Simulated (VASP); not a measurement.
# KTaO3 (001), KO below and TaO2 above, 4 units in VASP, part 2 of 2

Aim: model KTaO3 (001), KO below and TaO2 above, 4 units by a slab and find how far its highest filled level lies below the vacuum.

VASP 6.6.1; PBE; plane waves and PAW (K_pv, O, Ta).

So far. Step 3 (Going on with the relaxation): The run ended after 31 ionic steps, 0.018 eV below its first step, once the forces on the free atoms met EDIFFG = -0.03. Step 4 (Vacuum level and density of states): The vacuum level lies 5.55 eV above the highest filled level at the upper face; the two faces differ by 1.92 eV, the step that the slab's dipole of 0.169 e·Å makes.

## Step 5: The slab in a field, field -0.1

A field across the slab, with the atoms held, gives the electronic response: the dipole changes linearly with the field, and the energy has a linear term from the slab's own dipole and a quadratic one from its polarisability.

File INCAR:

```
SYSTEM = KTaO3
PREC = Normal
ENCUT = 400
EDIFF = 1E-06
NELM = 120
ISMEAR = -1
SIGMA = 0.03
LREAL = Auto
ALGO = Fast
GGA = PE
NBANDS = 80
LORBIT = 11
LWAVE = .FALSE.
LCHARG = .FALSE.
KPAR = 4
IDIPOL = 3
LDIPOL = .TRUE.
DIPOL = 0.5 0.5 0.506
EFIELD = -0.1
LVHAR = .TRUE.
```

File POSCAR:

```
KTaO3
1.0
    3.9900000000      0.0000000000      0.0000000000
    0.0000000000      3.9900000000      0.0000000000
    0.0000000000      0.0000000000     31.9650000000
K O Ta
4 12 4
Direct
    0.0000000000      0.0000000000      0.2647534231
    0.0000000000      0.0000000000      0.3976153401
    0.0000000000      0.0000000000      0.5303061743
    0.0000000000      0.0000000000      0.6635156601
    0.5000000000      0.5000000000      0.2713604486
    0.0000000000      0.5000000000      0.3354148100
    0.5000000000      0.0000000000      0.3354148100
    0.5000000000      0.5000000000      0.4040045836
    0.0000000000      0.5000000000      0.4685886274
    0.5000000000      0.0000000000      0.4685886274
    0.5000000000      0.5000000000      0.5362462720
    0.0000000000      0.5000000000      0.6009969689
    0.5000000000      0.0000000000      0.6009969689
    0.5000000000      0.5000000000      0.6680506981
    0.0000000000      0.5000000000      0.7341828528
    0.5000000000      0.0000000000      0.7341828528
    0.5000000000      0.5000000000      0.3290168003
    0.5000000000      0.5000000000      0.4619662309
    0.5000000000      0.5000000000      0.5941903519
    0.5000000000      0.5000000000      0.7254315249
```

File KPOINTS:

```
Automatic mesh
0
Gamma
8 8 1
0 0 0
```

The projector-augmented-wave data sets are K_pv, O and Ta (PBE family, release 64).

Run with:

```console
mpirun -np 4 vasp_std
```

The job ended after 73 s (4 MPI ranks of Intel Xeon Platinum 8488C (Sapphire Rapids), shared host; peak memory 1.6 GiB).

Numbers from this step:

```yaml
electronic_cycles: 26
free_energy_toten: -162.9425 eV
fermi_energy: -0.9862 eV
dipole_moment: 0, 0, 0.05396 e·Å
gap_on_the_k_mesh: 1.665 eV
least_direct_gap_on_the_k_mesh: 2.590 eV
```

The planar average of the electrostatic potential oscillates, so the rows of the table below give means over windows of 1 Å about each position, cut where the curve ends. Its maxima inside the range that stand out by 2 % of the span (Å: eV): 8.0: 2.81, 9.3: 1.44, 12.2: 3.26, 13.5: 1.70, 16.5: 3.10, 17.8: 1.54, 20.7: 2.89, 22.0: 1.38, 31.7: 5.63. Its minima: 0.5: 1.90, 8.7: -0.475, 10.7: -10.3, 13.0: -0.0187, 14.9: -10.3, 17.2: -0.153, 19.2: -10.4, 21.4: -0.320, 23.4: -9.76.

Zero at the Fermi level. Table of planar average of the electrostatic potential by height; means over each step:

| height (Å) | planar average of the electrostatic potential (eV) |
| --- | --- |
| 0 | 2.89 |
| 1 | 1.95 |
| 2 | 2.05 |
| 3 | 2.15 |
| 4 | 2.25 |
| 5 | 2.35 |
| 6 | 2.44 |
| 7 | 2.39 |
| 8 | 2.06 |
| 9 | 0.374 |
| 10 | -3.18 |
| 11 | -6.16 |
| 12 | 2.47 |
| 13 | 0.681 |
| 14 | -0.839 |
| 15 | -7.98 |
| 16 | 1.52 |
| 17 | 0.848 |
| 18 | 0.150 |
| 19 | -7.86 |
| 20 | -0.455 |
| 21 | 1.24 |
| 22 | 0.405 |
| 23 | -5.77 |
| 24 | -1.98 |
| 25 | 4.61 |
| 26 | 5.05 |
| 27 | 5.16 |
| 28 | 5.26 |
| 29 | 5.36 |
| 30 | 5.46 |
| 31 | 5.56 |

Force by atom:

| atom | x (eV/Å) | y (eV/Å) | z (eV/Å) | size |
| --- | --- | --- | --- | --- |
| K1 | 0.000 | 0.000 | 0.014 | 0.014 |
| K2 | 0.000 | 0.000 | 0.034 | 0.034 |
| K3 | 0.000 | 0.000 | 0.000 | 0.000 |
| K4 | 0.000 | 0.000 | 0.026 | 0.026 |
| O5 | 0.000 | 0.000 | -0.075 | 0.075 |
| O6 | 0.000 | 0.000 | -0.035 | 0.035 |
| O7 | 0.000 | 0.000 | -0.035 | 0.035 |
| O8 | 0.000 | 0.000 | -0.115 | 0.115 |
| O9 | 0.000 | 0.000 | -0.015 | 0.015 |
| O10 | 0.000 | 0.000 | -0.015 | 0.015 |
| O11 | 0.000 | 0.000 | -0.102 | 0.102 |
| O12 | 0.000 | 0.000 | -0.032 | 0.032 |
| O13 | 0.000 | 0.000 | -0.032 | 0.032 |
| O14 | 0.000 | 0.000 | -0.087 | 0.087 |
| O15 | 0.000 | 0.000 | -0.013 | 0.013 |
| O16 | 0.000 | 0.000 | -0.013 | 0.013 |
| Ta17 | 0.000 | 0.000 | 0.161 | 0.161 |
| Ta18 | 0.000 | 0.000 | 0.134 | 0.134 |
| Ta19 | 0.000 | 0.000 | 0.113 | 0.113 |
| Ta20 | 0.000 | 0.000 | 0.085 | 0.085 |

Energy at zero smearing: -162.94246 eV.

## Step 6: The slab in a field, field 0.1

Changes to INCAR since step 5:

```diff
@@ -18,3 +18,3 @@
 DIPOL = 0.5 0.5 0.506
-EFIELD = -0.1
+EFIELD = 0.1
 LVHAR = .TRUE.
```

POSCAR is that of step 5.

KPOINTS is that of step 5.

Run with:

```console
mpirun -np 4 vasp_std
```

Wall time 79 s (4 MPI ranks); peak memory 1.6 GiB; 5.2 min of CPU time.

This step gave:

* electronic cycles: 27
* free energy (TOTEN): -162.9763 eV
* Fermi energy: -1.096 eV
* dipole moment: 0, 0, 0.2849 e·Å
* gap on the k-mesh: 1.604 eV
* least direct gap on the k-mesh: 2.441 eV

The planar average of the electrostatic potential oscillates, so the rows of the table below give means over windows of 2 Å about each position, cut where the curve ends. Its maxima inside the range that stand out by 2 % of the span (Å: eV): 7.9: 3.30, 9.3: 1.87, 12.2: 3.55, 13.5: 1.93, 16.5: 3.18, 17.8: 1.57, 20.7: 2.76, 22.0: 1.20, 25.7: 4.50. Its minima: 7.4: 2.86, 8.7: -0.0218, 10.7: -9.88, 13.0: 0.227, 14.9: -10.1, 17.2: -0.110, 19.2: -10.5, 21.4: -0.481, 23.4: -9.99.

Zero at the Fermi level. Table of planar average of the electrostatic potential by height; means over each step:

height (Å), planar average of the electrostatic potential (eV) and a bar from the least value:
```
        0        3.8 ############################
        2        3.7 ###########################
        4        3.5 ##########################
        6        3.2 #########################
        8        2.1 #####################
       10       -3.3 
       12        1.0 #################
       14       -2.2 ####
       16       -0.5 ###########
       18       -1.4 #######
       20       -2.1 #####
       22       -0.7 ##########
       24       -2.3 ####
       26        4.5 ##############################
       28        4.3 #############################
       30        4.1 #############################
```

Force by atom:

| atom | x (eV/Å) | y (eV/Å) | z (eV/Å) | size |
| --- | --- | --- | --- | --- |
| K1 | 0.000 | 0.000 | -0.066 | 0.066 |
| K2 | 0.000 | 0.000 | -0.025 | 0.025 |
| K3 | 0.000 | 0.000 | -0.059 | 0.059 |
| K4 | 0.000 | 0.000 | -0.034 | 0.034 |
| O5 | 0.000 | 0.000 | 0.100 | 0.100 |
| O6 | 0.000 | 0.000 | 0.029 | 0.029 |
| O7 | 0.000 | 0.000 | 0.029 | 0.029 |
| O8 | 0.000 | 0.000 | 0.094 | 0.094 |
| O9 | 0.000 | 0.000 | 0.049 | 0.049 |
| O10 | 0.000 | 0.000 | 0.049 | 0.049 |
| O11 | 0.000 | 0.000 | 0.106 | 0.106 |
| O12 | 0.000 | 0.000 | 0.032 | 0.032 |
| O13 | 0.000 | 0.000 | 0.032 | 0.032 |
| O14 | 0.000 | 0.000 | 0.103 | 0.103 |
| O15 | 0.000 | 0.000 | 0.051 | 0.051 |
| O16 | 0.000 | 0.000 | 0.051 | 0.051 |
| Ta17 | 0.000 | 0.000 | -0.110 | 0.110 |
| Ta18 | 0.000 | 0.000 | -0.145 | 0.145 |
| Ta19 | 0.000 | 0.000 | -0.165 | 0.165 |
| Ta20 | 0.000 | 0.000 | -0.124 | 0.124 |

Energy at zero smearing: -162.97633 eV.

## Step 7: Putting the energies together

This step: slab, PBE; plane waves and PAW (VASP 6.6.1).

Derived from the runs above.

Numbers from this step:

```
polarisability per area of the slab or monolayer : 1.044 Å
ionisation potential at the upper face           : 5.553 eV
```

VASP counts both for electrons: a positive EFIELD is a field along -c, and a positive dipole, in electrons times A, points along -c. Field, by row:

| EFIELD (eV/Å) | dipole along z (e Å) | energy change (eV) |
| --- | --- | --- |
| -0.1 | 0.05396 | 0.01116 |
| 0 | 0.1694 | 0 |
| 0.1 | 0.2849 | -0.0227 |

The polarisability is the slope of the dipole against the field, as a volume for each unit of area.

## Step 8: Slab, bad settings

This step: PBE; plane waves and PAW (K_pv, O, Ta) (VASP 6.6.1).

As a lesson, the run is repeated with a fault in its input.

Changes to INCAR since step 6:

```diff
@@ -4,3 +4,3 @@
 EDIFF = 1E-06
-NELM = 120
+NELM = 82
 ISMEAR = -1
@@ -18,3 +18,3 @@
 DIPOL = 0.5 0.5 0.506
-EFIELD = 0.1
 LVHAR = .TRUE.
+LVACPOTAV = .TRUE.
```

File POSCAR:

```
KTaO3
1.0
    3.9900000000      0.0000000000      0.0000000000
    0.0000000000      3.9900000000      0.0000000000
    0.0000000000      0.0000000000     31.9650000000
K O Ta
4 12 4
Direct
    0.0000000000      0.0000000000      0.2647500000
    0.0000000000      0.0000000000      0.3976200000
    0.0000000000      0.0000000000      0.5303100000
    0.0000000000      0.0000000000      0.6635200000
    0.5000000000      0.5000000000      0.2713600000
    0.0000000000      0.5000000000      0.3354100000
    0.5000000000      0.0000000000      0.3354100000
    0.5000000000      0.5000000000      0.4040000000
    0.0000000000      0.5000000000      0.4685900000
    0.5000000000      0.0000000000      0.4685900000
    0.5000000000      0.5000000000      0.5362500000
    0.0000000000      0.5000000000      0.6010000000
    0.5000000000      0.0000000000      0.6010000000
    0.5000000000      0.5000000000      0.6680500000
    0.0000000000      0.5000000000      0.7341800000
    0.5000000000      0.0000000000      0.7341800000
    0.5000000000      0.5000000000      0.3290200000
    0.5000000000      0.5000000000      0.4619700000
    0.5000000000      0.5000000000      0.5941900000
   -0.0302800000     -0.1055500000      0.2722900000
```

KPOINTS is that of step 6.

Run with:

```console
mpirun -np 4 vasp_std
```

The job ended after 5.3 min (4 MPI ranks; peak memory 2.5 GiB).

The run had not converged when it was stopped at its time limit; over its last ten cycles the energy swings between 210 and 292 eV. The fault in the input: overlapping atoms.

## Step 9: Results

| Quantity | Value |
| --- | --- |
| ionisation potential of the slab | 5.55 eV |
| polarisability per area of the slab or monolayer | 1.04 Å |

The ionisation potential is 5.55 eV at the upper face and 3.63 eV at the lower. The atom that ends on top (O) moved outwards by 0.50 Å, counted from the mean of all atoms. Semilocal band edges put the ionisation potential too low and the gap too small. Spin-orbit coupling is left out, which matters for the heavy elements here. The cell in the plane was kept as given and was not relaxed here. The slab has a gap, so the level below the vacuum is counted from the highest filled level.

[Lines on the potential files, build, host, timing and source positions are cut from VASP's logs without a mark.]

[Logs are printed without paths, hosts, clocks, repeated set-up lines and the standing remarks that a program may print on its own settings, such as how far it seeks lower states.]

[Hosts, paths, dates, database ids (printed as entryN), source tags and the programs' standing remarks are cut or masked in the printed files.]

[In band tables of VASP the shares of atoms and orbitals are scaled to a sum of 1 inside the atoms' spheres.]

[Runs that stopped without an error message from VASP are left out.]
